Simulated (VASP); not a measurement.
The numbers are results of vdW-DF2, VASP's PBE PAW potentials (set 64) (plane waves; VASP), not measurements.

A VASP calculation is set up with these files.

INCAR:
```
AGGAC  =  0.0
ALGO  =  Normal
EDIFF  =  1E-7
ENCUT  =  520
GGA  =  ML
ICHARG  =  11
ISMEAR  =  0
LASPH  =  .True.
LCHARG  =  .False.
LMAXMIX  =  6
LORBIT  =  11
LREAL  =  .False.
LUSE_VDW  =  .True.
LWAVE  =  .False.
NELM  =  100
PREC  =  Accurate
SIGMA  =  0.05
SYSTEM  =  Eu
ZAB_VDW  =  -1.8867
```

File POSCAR:
```
Eu
4.4873760
 -0.5000000318   0.5000000318   0.5000000318
  0.5000000318  -0.5000000318   0.5000000318
  0.5000000318   0.5000000318  -0.5000000318
Eu
1
Direct
  0.0000000000   0.0000000000   0.0000000000
```

File KPOINTS:
```
k-points along high-symmetry lines
15
Line-mode
Reciprocal
  0.000000   0.000000   0.000000 ! GAMMA
  0.500000  -0.500000   0.500000 ! H

  0.500000  -0.500000   0.500000 ! H
  0.000000  -0.000000   0.500000 ! N

  0.000000  -0.000000   0.500000 ! N
  0.000000   0.000000   0.000000 ! GAMMA

  0.000000   0.000000   0.000000 ! GAMMA
  0.250000   0.250000   0.250000 ! P

  0.250000   0.250000   0.250000 ! P
  0.500000  -0.500000   0.500000 ! H

  0.250000   0.250000   0.250000 ! P
  0.000000  -0.000000   0.500000 ! N
```

POTCAR, in this order: Eu_2 (PBE.64 set). Program: vasp_std. Read from the step before: CHGCAR.

What VASP printed:

**OSZICAR**
```
       N       E                     dE             d eps       ncg     rms          rms(c)
DAV:   1     0.135530259599E+02    0.13553E+02   -0.38134E+03  1504   0.812E+02
DAV:   2     0.775026080900E+00   -0.12778E+02   -0.12399E+02  2184   0.113E+02
DAV:   3     0.541170261283E+00   -0.23386E+00   -0.19751E+00  1968   0.970E+00
DAV:   4     0.537882535218E+00   -0.32877E-02   -0.32862E-02  2296   0.148E+00
DAV:   5     0.537871707235E+00   -0.10828E-04   -0.10828E-04  2000   0.673E-02
DAV:   6     0.537871692202E+00   -0.15034E-07   -0.15198E-07  2312   0.392E-03
   1 F= 0.53787169E+00 E0= 0.53838143E+00  d E =-.101949E-02
```

File OUTCAR:
```
 val. band max:        1.7690324745   @ k =   0.2857  -0.2857   0.5000

 cond. band min:       1.8576939370   @ k =   0.3214   0.0357   0.3214



 k-point     1 :       0.0000    0.0000    0.0000
  band No.  band energies     occupation
      1     -16.9701      2.00000
      2     -16.9701      2.00000
      3     -16.9701      2.00000
      4      -2.0466      2.00000
      5       4.0818      0.00000
      6       4.0818      0.00000
      7       4.0818      0.00000
      8       5.6921      0.00000

 k-point     2 :       0.0357   -0.0357    0.0357
  band No.  band energies     occupation
      1     -16.9778      2.00000
      2     -16.9736      2.00000
      3     -16.9736      2.00000
      4      -1.9892      2.00000
      5       4.0627      0.00000
      6       4.0627      0.00000
      7       4.1106      0.00000
      8       5.5678      0.00000

 k-point     3 :       0.0714   -0.0714    0.0714
  band No.  band energies     occupation
      1     -16.9996      2.00000
      2     -16.9839      2.00000
      3     -16.9839      2.00000
      4      -1.8195      2.00000
      5       4.0138      0.00000
      6       4.0138      0.00000
      7       4.1967      0.00000
      8       5.2363      0.00000

 k-point     4 :       0.1071   -0.1071    0.1071
  band No.  band energies     occupation
      1     -17.0329      2.00000
      2     -17.0006      2.00000
      3     -17.0006      2.00000
      4      -1.5449      2.00000
      5       3.9563      0.00000
      6       3.9563      0.00000
      7       4.3388      0.00000
      8       4.7809      0.00000

 k-point     5 :       0.1429   -0.1429    0.1429
  band No.  band energies     occupation
      1     -17.0733      2.00000
      2     -17.0231      2.00000
      3     -17.0231      2.00000
      4      -1.1779      2.00000
      5       3.9150      0.00000
      6       3.9150      0.00000
      7       4.2729      0.00000
      8       4.5347      0.00000
...
```

The 4f electrons are frozen in the core of the lanthanide potential, so 4f levels and their magnetism are missing. Eu is a metal here: the fifth band is partly filled along the path, so the band maximum and minimum that VASP prints are not the edges of a gap. The density is held fixed in this step, so its total energy and stress have no physical meaning.

The compound is Eu in the bcc structure. It was relaxed first, which changed the volume by -6 %.
